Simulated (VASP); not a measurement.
Computed with r2SCAN meta-GGA, VASP's PBE PAW potentials (set 64) (plane waves; VASP).

VASP input:

**INCAR**
```
SYSTEM = TiS2
PREC = Accurate
ENCUT = 480
EDIFF = 1E-6
NELM = 100
ALGO = Normal
LREAL = .FALSE.
LASPH = .TRUE.
ISMEAR = 0
SIGMA = 0.05
METAGGA = R2SCAN
LMIXTAU = .TRUE.
LMAXMIX = 4
LWAVE = .FALSE.
LCHARG = .FALSE.
IBRION = 2
ISIF = 3
NSW = 60
EDIFFG = -0.02
```

**POSCAR**
```
TiS2
1.0
  3.4268375433   0.0000000000   0.0000000000
 -1.7134187716   2.9677287445   0.0000000000
  0.0000000000   0.0000000000   5.9203696329
Ti S
1 2
Cartesian
  0.0000000000   0.0000000000   0.0000000000
 -0.0000017134   1.9784868189   1.4014997808
  1.7134204851   0.9892419256   4.5188698521
```

**KPOINTS**
```
Automatic mesh
0
Gamma
7 7 4
0 0 0
```

POTCAR, in this order: Ti_sv S (PBE.64 set). Program: vasp_std.

Problem. What does the run give for the energy per atom (σ→0)?

Solution. 
```
Property                         Value
---------------------  ---------------
energy per atom (σ→0)  -11.159 eV/atom
```

### OSZICAR
```
...
DAV:  16    -0.334780520022E+02   -0.35859E-04   -0.14501E-04  1072   0.130E-01    0.142E-02
DAV:  17    -0.334780406697E+02    0.11332E-04   -0.12889E-05  1064   0.432E-02    0.777E-03
DAV:  18    -0.334780549150E+02   -0.14245E-04   -0.88217E-06   992   0.312E-02    0.216E-03
DAV:  19    -0.334780505725E+02    0.43424E-05   -0.92365E-07   584   0.984E-03    0.133E-03
DAV:  20    -0.334780520850E+02   -0.15125E-05   -0.24812E-07   512   0.507E-03    0.131E-03
DAV:  21    -0.334780503000E+02    0.17850E-05   -0.25319E-07   504   0.501E-03    0.938E-04
DAV:  22    -0.334780504773E+02   -0.17733E-06   -0.13665E-07   472   0.374E-03
   1 F= -.33478050E+02 E0= -.33478050E+02  d E =-.334781E+02
```

The compound is TiS2 in the 1T layered structure. It was relaxed first. The start is the result of an earlier pass.
